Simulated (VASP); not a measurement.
# CrPbO3 (Pm-3m) in VASP: single point with r2SCAN+U

Aim: the single point of CrPbO3 with r2SCAN+U.

All numbers are computed with VASP 6.6.1; they aren't measurements. Logs are shortened: lines on timing, memory, paths and dates and some standing lists are left out, and cuts for length are marked.

## 1. The cell of the first run

It takes space group Pm-3m (No. 221, cubic). Conventional cell: a = 3.873 Å, b = 3.873 Å, c = 3.873 Å, α = 90.00°, β = 90.00°, γ = 90.00°. Within 2.6 Å of Cr (site symmetry m-3m) lie 6 O at 1.94 Å. Within 2.6 Å of O (site symmetry 4/mmm) lie 2 Cr at 1.94 Å. Within 3.6 Å of Pb (site symmetry m-3m) lie 12 O at 2.74 Å and 8 Cr at 3.35 Å.

## 2. Single point, r2SCAN+U, collinear spin, ferromagnetic start

POSCAR

```
CrPbO3
1.0
    3.8733300608      0.0000000000      0.0000000000
    0.0000000000      3.8733300608      0.0000000000
    0.0000000000      0.0000000000      3.8733300608
Cr O Pb
1 3 1
Direct
    0.0000000000      0.0000000000      0.0000000000
    0.5000000000      0.0000000000      0.0000000000
    0.0000000000      0.5000000000      0.0000000000
    0.0000000000      0.0000000000      0.5000000000
    0.5000000000      0.5000000000      0.5000000000
```

INCAR.step1

```
PREC = Accurate
ENCUT = 520
ISMEAR = -1
SIGMA = 0.1
LREAL = False
LASPH = True
NELM = 150
ISPIN = 2
MAGMOM = 2 0 0 0 0
LMAXMIX = 4
LDAU = True
LDAUTYPE = 2
LDAUL = 2 -1 -1
LDAUU = 6.8 0 0
LDAUJ = 0 0 0
NBANDS = 34
GGA = PE
ALGO = Normal
EDIFF = 1E-4
LWAVE = True
LCHARG = False
```

INCAR.step2

```
PREC = Accurate
ENCUT = 520
EDIFF = 1E-6
ISMEAR = -1
SIGMA = 0.1
LREAL = False
LASPH = True
NELM = 150
ALGO = Normal
ISIF = 2
LWAVE = False
LCHARG = False
ISPIN = 2
MAGMOM = 2 0 0 0 0
LORBIT = 11
LMAXMIX = 4
LDAU = True
LDAUTYPE = 2
LDAUL = 2 -1 -1
LDAUU = 6.8 0 0
LDAUJ = 0 0 0
LDAUPRINT = 1
METAGGA = R2SCAN
LMIXTAU = True
NBANDS = 34
ISTART = 1
```

KPOINTS

```
regular mesh
0
Gamma
  6 6 6
```

Potentials or basis: VASP PAW PBE potentials, release 64 (Cr_pv, O, Pb_d).

Started as:

```sh
> cat potpaw_PBE.64/Cr_pv/POTCAR potpaw_PBE.64/O/POTCAR potpaw_PBE.64/Pb_d/POTCAR > POTCAR
> cp INCAR.step1 INCAR
> mpirun -np 1 vasp_std > vasp.out
> cp INCAR.step2 INCAR
> mpirun -np 1 vasp_std > vasp.out
```

OUTCAR:

```text
PREC = Accurate
   ENCUT = 520
   EDIFF = 1E-6
   ISMEAR = -1
   LREAL = False
   LASPH = True
   NELM = 150
   ISIF = 2
   ISPIN = 2
   LORBIT = 11
   METAGGA = R2SCAN
   ISTART = 1

 ion  position               nearest neighbor table
   1  0.000  0.000  0.000-   2 1.94   3 1.94   4 1.94   4 1.94   3 1.94   2 1.94   5 3.35   5 3.35
                             5 3.35   5 3.35   5 3.35   5 3.35   5 3.35   5 3.35
   2  0.500  0.000  0.000-   1 1.94   1 1.94   5 2.74   5 2.74   5 2.74   5 2.74
   3  0.000  0.500  0.000-   1 1.94   1 1.94   5 2.74   5 2.74   5 2.74   5 2.74
   4  0.000  0.000  0.500-   1 1.94   1 1.94   5 2.74   5 2.74   5 2.74   5 2.74
   5  0.500  0.500  0.500-   2 2.74   3 2.74   4 2.74   2 2.74   3 2.74   2 2.74   4 2.74   2 2.74
                             3 2.74   4 2.74   3 2.74   4 2.74   1 3.35   1 3.35   1 3.35   1 3.35

  LATTYP: Found a simple cubic cell.
 ALAT       =     3.8733300608

  Lattice vectors:

 A1 = (   3.8733300608,   0.0000000000,   0.0000000000)
 A2 = (   0.0000000000,   3.8733300608,   0.0000000000)
 A3 = (   0.0000000000,   0.0000000000,   3.8733300608)

Analysis of symmetry for initial positions (statically):
=====================================================================
 Subroutine PRICEL returns:
 Original cell was already a primitive cell.

 Routine SETGRP: Setting up the symmetry group for a
 simple cubic supercell.

 Subroutine GETGRP returns: Found 48 space group operations
 (whereof 48 operations were pure point group operations)
 out of a pool of 48 trial point group operations.

The static configuration has the point symmetry O_h .

Analysis of symmetry for dynamics (positions and initial velocities):
=====================================================================
 Subroutine PRICEL returns:
 Original cell was already a primitive cell.

 Routine SETGRP: Setting up the symmetry group for a
 simple cubic supercell.

 Subroutine GETGRP returns: Found 48 space group operations
 (whereof 48 operations were pure point group operations)
 out of a pool of 48 trial point group operations.

The dynamic configuration has the point symmetry O_h .

[... 184 lines left out ...]
  o =  0.9440  v =  0.0000 -0.9770 -0.0000 -0.2132  0.0000  0.0000  0.0000  0.0000  0.0000  0.0000      0.0000  0.0000  0.0000  0.0000  0.0000  0.0000  0.0000  0.0000  0.0000  0.0000
  o =  0.9440  v =  1.0000  0.0000  0.0000  0.0000  0.0000  0.0000  0.0000  0.0000  0.0000  0.0000      0.0000  0.0000  0.0000  0.0000  0.0000  0.0000  0.0000  0.0000  0.0000  0.0000
  o =  0.9440  v =  0.0000  0.2132  0.0000 -0.9770  0.0000  0.0000  0.0000  0.0000  0.0000  0.0000      0.0000  0.0000  0.0000  0.0000  0.0000  0.0000  0.0000  0.0000  0.0000  0.0000

 number of electron      44.0000011 magnetization       2.0724213

 Free energy of the ion-electron system (eV)
  ---------------------------------------------------
  ext. energy  EPLUGINS =         0.00000000
  ---------------------------------------------------
  free energy    TOTEN  =       -93.45061857 eV

  energy without entropy =      -93.38465469  energy(sigma->0) =      -93.41763663

 E-fermi :   6.0476     XC(G=0): -12.5722

 val. band max:        6.0274924456   @ k =   0.5000   0.5000   0.1667
 cond. band min:       6.1091885933   @ k =   0.1667   0.1667   0.1667
 fundamental gap:      0.0816961476
 Fermi energy:         6.0475655748

 spin component 1

 k-point     1 :       0.0000    0.0000    0.0000
  band No.  band energies     occupation
      1     -39.4032      1.00000
      2     -39.4029      1.00000
      3     -39.4028      1.00000
      4     -12.9522      1.00000
      5     -11.3938      1.00000
      6     -11.3938      1.00000
[... 729 lines left out ...]
     33      18.4334      0.00000
     34      23.0946      0.00000
 Fermi energy:         6.0475655748

 spin component 2

 k-point     1 :       0.0000    0.0000    0.0000
  band No.  band energies     occupation
      1     -35.7164      1.00000
      2     -35.7163      1.00000
      3     -35.7163      1.00000
      4     -13.3287      1.00000
      5     -11.7998      1.00000
      6     -11.7997      1.00000
[... 729 lines left out ...]
     33      18.8099      0.00000
     34      23.5790      0.00000

------------------------ aborting loop because EDIFF is reached ----------------------------------------

  FORCE on cell =-STRESS in cart. coord.  units (eV):
  Direction    XX          YY          ZZ          XY          YZ          ZX
  --------------------------------------------------------------------------------------
  -------------------------------------------------------------------------------------
  Total        3.0712886      3.0712886      3.0712886     -0.0000000     -0.0000000      0.0000000
  in kB       84.6793829     84.6793829     84.6793829     -0.0000000     -0.0000000      0.0000000
  external PRESSURE =      84.6793829 kB  Pullay stress =       0.0000000 kB

 VOLUME and BASIS-vectors are now :
 -----------------------------------------------------------------------------
  energy-cutoff  :      520.00
  volume of cell :       58.11
      direct lattice vectors                 reciprocal lattice vectors
     3.873330061  0.000000000  0.000000000     0.258175778  0.000000000  0.000000000
     0.000000000  3.873330061  0.000000000     0.000000000  0.258175778  0.000000000
     0.000000000  0.000000000  3.873330061     0.000000000  0.000000000  0.258175778

 POSITION                                       TOTAL-FORCE (eV/Angst)
 -----------------------------------------------------------------------------------
      0.00000      0.00000      0.00000         0.000000      0.000000      0.000000
      1.93667      0.00000      0.00000         0.000000      0.000000      0.000000
      0.00000      1.93667      0.00000         0.000000      0.000000      0.000000
      0.00000      0.00000      1.93667         0.000000      0.000000      0.000000
      1.93667      1.93667      1.93667         0.000000      0.000000      0.000000
 -----------------------------------------------------------------------------------
    total drift:                                0.000000     -0.000000      0.000000

  FREE ENERGIE OF THE ION-ELECTRON SYSTEM (eV)
  ---------------------------------------------------
  free  energy   TOTEN  =       -93.4506185655 eV

  energy  without entropy=      -93.3846546882  energy(sigma->0) =      -93.41763663

 total charge

# of ion       s       p       d       tot
------------------------------------------
    1        0.468   6.410   3.930  10.808
    2        1.578   3.469   0.000   5.047
    3        1.578   3.469   0.000   5.047
    4        1.578   3.469   0.000   5.047
    5        1.436   0.374   9.867  11.676
--------------------------------------------------
tot          6.638  17.190  13.797  37.626

 magnetization (x)

# of ion       s       p       d       tot
------------------------------------------
    1        0.018   0.027   2.810   2.854
    2       -0.005  -0.220   0.000  -0.225
    3       -0.005  -0.220   0.000  -0.225
    4       -0.005  -0.220   0.000  -0.225
    5       -0.112   0.027  -0.003  -0.088
--------------------------------------------------
tot         -0.110  -0.605   2.807   2.092
```

OUTCAR.step1:

```text
PREC = Accurate
   ENCUT = 520
   ISMEAR = -1
   LREAL = False
   LASPH = True
   NELM = 150
[... 1730 lines left out ...]
      0.00000      1.93667      0.00000         0.000000      0.000000      0.000000
      0.00000      0.00000      1.93667         0.000000      0.000000      0.000000
      1.93667      1.93667      1.93667         0.000000      0.000000      0.000000
 -----------------------------------------------------------------------------------
    total drift:                                0.000000     -0.000000      0.000000

  FREE ENERGIE OF THE ION-ELECTRON SYSTEM (eV)
  ---------------------------------------------------
  free  energy   TOTEN  =       -30.5558553651 eV

  energy  without entropy=      -30.4819939816  energy(sigma->0) =      -30.51892467
```

Wall time 4.9 min (1 thread of Intel Xeon Platinum 8259CL at 2.50GHz (Skylake/Cascade Lake), shared host); peak memory 0.23 GiB.

What came out:

```
Free energy                                           : -93.4506 eV
Pressure                                              : 8.5 GPa
Net moment                                            : 2.07 μB per cell
Site moments                                          : Cr +2.85; O -0.23; Pb -0.09 μB
Valence electrons inside the program's atomic spheres : Cr 10.81; O 5.05; Pb 11.68
```

Levels at points of the mesh, in eV from the Fermi level:
Spin up:
| k point | band 20 | band 21 | band 22 | band 23 | band 24 | band 25 | band 26 | band 27 |
| --- | --- | --- | --- | --- | --- | --- | --- | --- |
| (0.00, 0.00, 0.00) | -1.11 | -1.11 | -0.69 | -0.69 | -0.69 | 1.65 | 3.67 | 3.67 |
| (0.50, 0.00, 0.00) | -0.60 | -0.60 | -0.55 | -0.55 | 0.67 | 1.66 | 3.67 | 3.71 |
| (0.50, 0.50, 0.00) | -2.37 | -0.17 | -0.17 | 0.20 | 0.80 | 1.67 | 4.48 | 5.95 |
| (0.50, 0.50, 0.50) | -1.47 | -1.47 | 0.15 | 0.15 | 0.15 | 1.68 | 7.50 | 7.50 |
Spin down:
| k point | band 17 | band 18 | band 19 | band 20 | band 21 | band 22 | band 23 | band 24 | band 25 | band 26 |
| --- | --- | --- | --- | --- | --- | --- | --- | --- | --- | --- |
| (0.00, 0.00, 0.00) | -1.66 | -1.66 | -1.13 | -1.13 | -1.13 | 5.70 | 5.70 | 5.90 | 5.90 | 5.90 |
| (0.50, 0.00, 0.00) | -2.87 | -1.86 | -1.10 | -1.10 | 0.17 | 3.68 | 5.70 | 5.92 | 6.75 | 6.75 |
| (0.50, 0.50, 0.00) | -2.58 | -2.30 | -2.30 | -0.86 | -0.41 | 5.93 | 5.98 | 5.98 | 6.32 | 7.22 |
| (0.50, 0.50, 0.50) | -3.57 | -3.57 | -0.46 | -0.46 | -0.46 | 7.26 | 7.35 | 7.35 | 7.35 | 8.15 |

Eigenvalues of the final occupation matrices:
| site | spin | trace | eigenvalues |
| --- | --- | --- | --- |
| site 1 d | 1 | 3.39 | 0.28 0.28 0.94 0.94 0.94 |
| site 1 d | 2 | 0.57 | 0.05 0.05 0.05 0.22 0.22 |

Caveat: the cell stands under pressure; the PAW data sets were made with another functional, which shifts forces and pressure a little; spin-orbit coupling is left out, which moves the levels of the heavy elements; a cell with one magnetic atom can't hold antiferromagnetic order, which such compounds often take.
